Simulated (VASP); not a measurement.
# TeW2S3 (P6/mmm) in VASP: notebook

The runs below take TeW2S3 through relaxation of cell and atoms, single point, with PBE.

Program: VASP 6.6.1. These are calculated values, not measurements. Logs are shortened: lines on timing, memory, paths and dates and some standing lists are left out, and cuts for length are marked.

## 1. The cell of the first run

The structure is hexagonal, space group P6/mmm (No. 191). Conventional cell: a = 6.744 Å, b = 6.744 Å, c = 2.968 Å, α = 90.00°, β = 90.00°, γ = 120.00°. Within 3.9 Å of Te (site symmetry 6/mmm) lie 2 Te at 2.97 Å and 12 S at 3.68 Å and 6 W at 3.89 Å. W (site symmetry -6m2) has 6 S at 2.45 Å and 2 W at 2.97 Å within 3.2 Å. Within 3.2 Å of S (site symmetry mmm) lie 4 W at 2.45 Å and 2 S at 2.97 Å.

The cell was generated, and may not be a known phase.

## 2. Relaxation of cell and atoms, PBE

Input file INCAR:

```
PREC = Accurate
ENCUT = 500
EDIFF = 1E-7
ISMEAR = 0
SIGMA = 0.1
LREAL = False
LASPH = True
NELM = 120
ALGO = Normal
ISIF = 3
LWAVE = False
LCHARG = False
GGA = PE
IBRION = 2
NSW = 100
EDIFFG = -0.01
GGA_COMPAT = False
NELMIN = 4
```

Input file KPOINTS:

```
Automatic mesh
0
Gamma
  6 6 12
```

Input file POSCAR:

```
TeW2S3
1.0
    6.7444230909      0.0000000000      0.0000000000
   -3.3722115454      5.8408417305      0.0000000000
    0.0000000000      0.0000000000      2.9684793339
Te W S
1 2 3
Direct
    0.0000000000      0.0000000000      0.5000000000
    0.3333333333      0.6666666667      0.5000000000
    0.6666666667      0.3333333333      0.5000000000
    0.5000000000      0.0000000000      0.0000000000
    0.0000000000      0.5000000000      0.0000000000
    0.5000000000      0.5000000000      0.0000000000
```

Potentials or basis: VASP PAW PBE potentials, release 64 (Te, W_sv, S).

Started as:

```bash
$ cat potpaw_PBE.64/Te/POTCAR potpaw_PBE.64/W_sv/POTCAR potpaw_PBE.64/S/POTCAR > POTCAR
$ mpirun -np 1 vasp_std > vasp.out
```

OUTCAR:

```text
PREC = Accurate
   ENCUT = 500
   EDIFF = 1E-7
   ISMEAR = 0
   LREAL = False
   LASPH = True
   NELM = 120
   ISIF = 3
   GGA = PE
   IBRION = 2
   NSW = 100
   EDIFFG = -0.01
   NELMIN = 4

 ion  position               nearest neighbor table
   1  0.000  0.000  0.500-
   2  0.333  0.667  0.500-   4 2.45   4 2.45   5 2.45   5 2.45   6 2.45   6 2.45
   3  0.667  0.333  0.500-   4 2.45   4 2.45   5 2.45   5 2.45   6 2.45   6 2.45
   4  0.500  0.000  0.000-   2 2.45   3 2.45   2 2.45   3 2.45
   5  0.000  0.500  0.000-   2 2.45   3 2.45   2 2.45   3 2.45
   6  0.500  0.500  0.000-   2 2.45   3 2.45   2 2.45   3 2.45

  LATTYP: Found a hexagonal cell.
 ALAT       =     6.7444230909
 C/A-ratio  =     0.4401383623

  Lattice vectors:

 A1 = (   6.7444230909,   0.0000000000,   0.0000000000)
 A2 = (  -3.3722115454,   5.8408417305,   0.0000000000)
 A3 = (   0.0000000000,   0.0000000000,   2.9684793339)

Analysis of symmetry for initial positions (statically):
=====================================================================
 Subroutine PRICEL returns:
 Original cell was already a primitive cell.

 Routine SETGRP: Setting up the symmetry group for a
 hexagonal supercell.

 Subroutine GETGRP returns: Found 24 space group operations
 (whereof 24 operations were pure point group operations)
 out of a pool of 24 trial point group operations.

The static configuration has the point symmetry D_6h.

Analysis of symmetry for dynamics (positions and initial velocities):
=====================================================================
 Subroutine PRICEL returns:
 Original cell was already a primitive cell.

 Routine SETGRP: Setting up the symmetry group for a
 hexagonal supercell.

 Subroutine GETGRP returns: Found 24 space group operations
 (whereof 24 operations were pure point group operations)
 out of a pool of 24 trial point group operations.

The dynamic configuration has the point symmetry D_6h.

 Subroutine INISYM returns: Found 24 space group operations
 (whereof 24 operations are pure point group operations),
 and found     1 'primitive' translations

----------------------------------------------------------------------------------------

                                     Primitive cell

  volume of cell :     116.9376

  direct lattice vectors                    reciprocal lattice vectors
     6.744423091  0.000000000  0.000000000     0.148270651  0.085604100  0.000000000
    -3.372211545  5.840841731  0.000000000     0.000000000  0.171208200  0.000000000
     0.000000000  0.000000000  2.968479334     0.000000000  0.000000000  0.336872819

  length of vectors
     6.744423091  6.744423091  2.968479334     0.171208200  0.171208200  0.336872819

  position of ions in fractional coordinates (direct lattice)
     0.000000000  0.000000000  0.500000000
     0.333333333  0.666666667  0.500000000
     0.666666667  0.333333333  0.500000000
     0.500000000  0.000000000  0.000000000
     1.000000000  0.500000000  0.000000000
     0.500000000  0.500000000  0.000000000

  ion indices of the primitive-cell ions
   primitive index   ion index
                 1           1
                 2           2
                 3           3
                 4           4
                 5           5
                 6           6

----------------------------------------------------------------------------------------

 KPOINTS: Automatic mesh

Automatic generation of k-mesh.
 Grid dimensions read from file:
 generate k-points for:    6    6   12

 Generating k-lattice:

  Cartesian coordinates                     Fractional coordinates (reciprocal lattice)
     0.024711775  0.014267350  0.000000000     0.166666667  0.000000000  0.000000000
     0.000000000  0.028534700  0.000000000     0.000000000  0.166666667  0.000000000
     0.000000000  0.000000000  0.028072735     0.000000000  0.000000000  0.083333333

  Length of vectors
     0.028534700  0.028534700  0.028072735

  Shift w.r.t. Gamma in fractional coordinates (k-lattice)
     0.000000000  0.000000000  0.000000000

 Subroutine IBZKPT returns following result:
 ===========================================

 Found     49 irreducible k-points:

 Following reciprocal coordinates:
            Coordinates               Weight
  0.000000  0.000000  0.000000      1.000000
  0.166667  0.000000  0.000000      6.000000
  0.333333 -0.000000  0.000000      6.000000
  0.500000 -0.000000  0.000000      3.000000
  0.166667  0.166667  0.000000      6.000000
  0.333333  0.166667  0.000000     12.000000
[... 16 lines left out ...]
  0.166667  0.000000  0.250000     12.000000
  0.333333 -0.000000  0.250000     12.000000
 [... further k-points ...]
   k-points           NKPTS =     49   k-points in BZ     NKDIM =     49   number of bands    NBANDS=     31
   number of dos      NEDOS =    301   number of ions     NIONS =      6
   total plane-waves  NPLWV =  60000
   dimension x,y,z NGX =    50 NGY =   50 NGZ =   24
   dimension x,y,z NGXF=   100 NGYF=  100 NGZF=   48
   ions per type =               1   2   3
   NGX,Y,Z   is equivalent  to a cutoff of  12.32, 12.32, 13.44 a.u.
   NGXF,Y,Z  is equivalent  to a cutoff of  24.65, 24.65, 26.88 a.u.
 SYSTEM =  unknown system
   PREC   = accura    normal or accurate (medium, high low for compatibility)
   ISTART =      0    job   : 0-new  1-cont  2-samecut
   ICHARG =      2    charge: 1-file 2-atom 10-const
   ISPIN  =      1    spin polarized calculation?
   LNONCOLLINEAR =      F non collinear calculations
   LSORBIT =      F    spin-orbit coupling
   LASPH  =      T    aspherical Exc in radial PAW
   ENCUT  =  500.0 eV  36.75 Ry    6.06 a.u.  12.30 12.30  5.41*2*pi/ulx,y,z
   NELM   =    120;   NELMIN=  4; NELMDL= -5     # of ELM steps
   EDIFF  = 0.1E-06   stopping-criterion for ELM
   LREAL  =      F    real-space projection
   EDIFFG = -.1E-01   stopping-criterion for IOM
   NSW    =    100    number of steps for IOM
   IBRION =      2    ionic relax: 0-MD 1-quasi-New 2-CG
   NFREE  =      1    steps in history (QN), initial steepest desc. (CG)
   ISIF   =      3    stress and relaxation
   ISYM   =      2    0-nonsym 1-usesym 2-fastsym
   POTIM  = 0.5000    time-step for ionic-motion
   TEBEG  =    0.0;   TEEND  =   0.0 temperature during run
   PSTRESS=    0.0 pullay stress
   NELECT =      52.0000    total number of electrons
   NUPDOWN=      -1.0000    fix difference up-down
   EMIN   =  10.00;   EMAX   =-10.00  energy-range for DOS
   EFERMI =   0.00;   METHOD = LEGACY
   ISMEAR =     0;   SIGMA  =   0.10  broadening in eV -4-tet -1-fermi 0-gaus
   EFERMI_NEDOS =   21; number of points for ismear=-14 and -15
   IALGO  =     38    algorithm
   IMIX   =      4    mixing-type and parameters
     AMIX     =   0.40;   BMIX     =  1.00
     AMIX_MAG =   1.60;   BMIX_MAG =  1.00
  volume/ion in A,a.u.               =      19.49       131.52
  Fermi-wavevector in a.u.,A,eV,Ry     =   1.249562  2.361330 21.244212  1.561406
  Thomas-Fermi vector in A             =   2.383597
   LORBIT       =      0    0 simple, 1 ext, 2 COOP (PROOUT), +10 PAW based schemes
   GGA     = PE    functional components
   LHFCALC =     F    Hartree Fock is set to
   AEXX    =    0.0000 exact exchange contribution
   IVDW    =     0    specifies the selected vdW correction
   LEPSILON=     F    determine dielectric tensor
   LRPA    =     F    only Hartree local field effects (RPA)
 conjugate gradient relaxation of ions
 non-spin polarized calculation
 Gauss-broadening in eV      SIGMA  =   0.10
  energy-cutoff  :      500.00
  volume of cell :      116.94
 maximum number of plane-waves:      3011
 NGX is ok and might be reduce to    50
   NGX = 25   NGY = 25   NGZ = 11

--------------------------------------- Ionic step        1  -------------------------------------------

 number of electron      52.0000006 magnetization

 Free energy of the ion-electron system (eV)
  ---------------------------------------------------
  ext. energy  EPLUGINS =         0.00000000
  ---------------------------------------------------
  free energy    TOTEN  =       -39.68492988 eV

  energy without entropy =      -39.66399638  energy(sigma->0) =      -39.67446313

------------------------ aborting loop because EDIFF is reached ----------------------------------------

  FORCE on cell =-STRESS in cart. coord.  units (eV):
  Direction    XX          YY          ZZ          XY          YZ          ZX
  --------------------------------------------------------------------------------------
  -------------------------------------------------------------------------------------
  Total        0.2531722      0.2531722     -0.6935200      0.0000000      0.0000000     -0.0000000
  in kB        3.4687453      3.4687453     -9.5020066      0.0000000      0.0000000     -0.0000000
  external PRESSURE =      -0.8548387 kB  Pullay stress =       0.0000000 kB
[... 145 lines left out ...]
  energy  without entropy=      -39.6641515817  energy(sigma->0) =      -39.67562623

--------------------------------------- Ionic step        5  -------------------------------------------

 number of electron      52.0000006 magnetization

 Free energy of the ion-electron system (eV)
  ---------------------------------------------------
  ext. energy  EPLUGINS =         0.00000000
  ---------------------------------------------------
  free energy    TOTEN  =       -39.68727894 eV

  energy without entropy =      -39.66459802  energy(sigma->0) =      -39.67593848

 E-fermi :   7.8056     XC(G=0): -10.9601

 val. band max:        7.7957652124   @ k =   0.3333   0.3333   0.0000
 cond. band min:       7.8070807486   @ k =   0.1667   0.1667   0.3333
 fundamental gap:      0.0113155362
 Fermi energy:         7.8056393034

 k-point     1 :       0.0000    0.0000    0.0000
  band No.  band energies     occupation
      1     -66.8600      2.00000
      2     -66.8594      2.00000
      3     -31.0952      2.00000
      4     -31.0952      2.00000
      5     -31.0679      2.00000
      6     -31.0679      2.00000
[... 805 lines left out ...]
     30       8.9792      0.00000
     31       9.6190      0.00000

 [... further k-points ...]

------------------------ aborting loop because EDIFF is reached ----------------------------------------

  FORCE on cell =-STRESS in cart. coord.  units (eV):
  Direction    XX          YY          ZZ          XY          YZ          ZX
  --------------------------------------------------------------------------------------
  -------------------------------------------------------------------------------------
  Total        0.0022706      0.0022706     -0.0084093      0.0000000      0.0000000      0.0000000
  in kB        0.0310599      0.0310599     -0.1150311      0.0000000      0.0000000      0.0000000
  external PRESSURE =      -0.0176371 kB  Pullay stress =       0.0000000 kB
[... 21 lines left out ...]
  FREE ENERGIE OF THE ION-ELECTRON SYSTEM (eV)
  ---------------------------------------------------
  free  energy   TOTEN  =       -39.6872789405 eV

  energy  without entropy=      -39.6645980160  energy(sigma->0) =      -39.67593848

 reached required accuracy - stopping structural energy minimisation
```

Run time: 12 min. Hardware: 1 thread of Oxide Virtual Turin-like, shared host; peak memory 0.31 GiB.

What came out:

```yaml
Free_energy: -39.6873 eV
Relaxed_volume: 19.52 Å³/atom
Relaxed_cell: a = 6.765 Å, b = 6.765 Å, c = 2.955 Å, α = 90.00°, β = 90.00°, γ = 120.00°
Space_group_after_relaxing_to_0.1_Å: P6/mmm (No. 191)
Energy_gained_by_relaxing: 0.4 meV/atom
Ionic_steps: 5
Pressure_after_relaxing: 0.0 GPa
Band_gap_on_the_k_mesh: zero (bands 26 and 27 overlap by 1.01 eV)
```

The path:
```
step  energy change (eV)  largest force (eV/Å)  pressure (GPa)  volume (Å³)
   1              0.0000                0.0000           -0.09       116.94
   2             -0.0019                0.0000            0.40       116.76
   3             -0.0020                0.0000            0.31       116.79
   4             -0.0022                0.0000           -0.22       117.37
   5             -0.0023                0.0000            0.00       117.13
```

Final structure:
```xyz
6
Lattice="6.7653 0.0000 0.0000 -3.3827 5.8589 0.0000 0.0000 0.0000 2.9550" Properties=species:S:1:pos:R:3 pbc="T T T"
Te    0.0000    0.0000    1.4775
W     0.0000    3.9059    1.4775
W     3.3827    1.9530    1.4775
S     3.3827    0.0000    2.9550
S    -1.6913    2.9295    2.9550
S     1.6913    2.9295    2.9550
```

Caveat: spin-orbit coupling is left out, which moves the levels of the heavy elements.

## 3. Single point, PBE

Input file INCAR:

```
PREC = Accurate ; ENCUT = 500
EDIFF = 1E-6 ; ISMEAR = 0
SIGMA = 0.2 ; LREAL = F
LASPH = T ; NELM = 120
ALGO = Normal ; ISIF = 2
LWAVE = F ; LCHARG = F
GGA = PE ; NBANDS = 64
GGA_COMPAT = F
```

Input file KPOINTS:

```
Automatic mesh
0
Gamma
  8 4 2
```

Input file POSCAR:

```
TeW2S3
1.0
    0.0000000000      0.0000000000     -2.9541382137
    3.3817775568     -5.8574105483      0.0000000000
  -10.1453326704     -5.8574105482      0.0000000000
Te W S
2 4 6
Direct
    0.5000000000      1.0000000000      1.0000000000
    0.5000000000      0.5000000000      0.5000000000
    0.5000000000      0.5000000000      0.8333333333
    0.5000000000      1.0000000000      0.3333333333
    0.5000000000      1.0000000000      0.6666666667
    0.5000000000      0.5000000000      0.1666666667
    0.0000000000      0.2500000000      0.7500000000
    0.0000000000      0.7500000000      0.2500000000
    0.0000000000      1.0000000000      0.5000000000
    0.0000000000      0.5000000000      0.0000000000
    0.0000000000      0.7500000000      0.7500000000
    0.0000000000      0.2500000000      0.2500000000
```

Potentials or basis: VASP PAW PBE potentials, release 64 (Te, W_sv, S).

Started as:

```bash
$ cat potpaw_PBE.64/Te/POTCAR potpaw_PBE.64/W_sv/POTCAR potpaw_PBE.64/S/POTCAR > POTCAR
$ mpirun -np 1 vasp_std > vasp.out
```

Wall time 13 min (1 thread of Oxide Virtual Turin-like, shared host); peak memory 0.49 GiB.

Results (log left out):

| Item | Value |
| --- | --- |
| Free energy | -79.3722 eV |
| Pressure | 0.4 GPa |
| Largest force | 0.004 eV/Å |
| Band gap on the k mesh | zero (bands 52 and 53 overlap by 0.76 eV) |

Forces on the atoms (eV/Å):
```
Te   0.000  0.000  0.000
Te   0.000  0.000  0.000
W   -0.004 -0.002  0.000
W   -0.004 -0.002  0.000
W    0.004  0.002  0.000
W    0.004  0.002  0.000
S    0.000  0.000  0.000
S    0.000  0.000  0.000
S    0.000  0.000  0.000
S    0.000  0.000  0.000
S    0.000  0.000  0.000
S    0.000  0.000  0.000
```

Stress tensor (GPa, compression positive):
```
-0.15 -0.09  0.00
-0.09 -0.05  0.00
 0.00  0.00  1.37
```

Levels at points of the mesh, in eV from the Fermi level:
```
           k point  band 49  band 50  band 51  band 52  band 53  band 54  band 55  band 56
(0.00, 0.00, 0.00)    -0.92    -0.68    -0.48    -0.46    -0.45    -0.03    -0.02     0.02
(0.50, 0.00, 0.00)    -0.59    -0.56    -0.38     0.10     0.10     0.75     0.75     0.83
(0.00, 0.50, 0.00)    -0.92    -0.92    -0.44    -0.44     0.03     0.03     1.02     1.02
(0.50, 0.50, 0.00)    -0.36    -0.36    -0.28    -0.28     0.69     0.69     1.45     1.45
(0.00, 0.00, 0.50)    -0.65    -0.65    -0.61    -0.61     0.00     0.00     0.08     0.08
(0.50, 0.00, 0.50)    -0.41    -0.41     0.09     0.09     0.27     0.27     0.79     0.79
(0.00, 0.50, 0.50)    -0.68    -0.68    -0.48    -0.48     0.02     0.02     1.40     1.40
(0.50, 0.50, 0.50)    -0.60    -0.60    -0.56    -0.56     0.83     0.83     1.29     1.29
```

Caveat: spin-orbit coupling is left out, which moves the levels of the heavy elements.
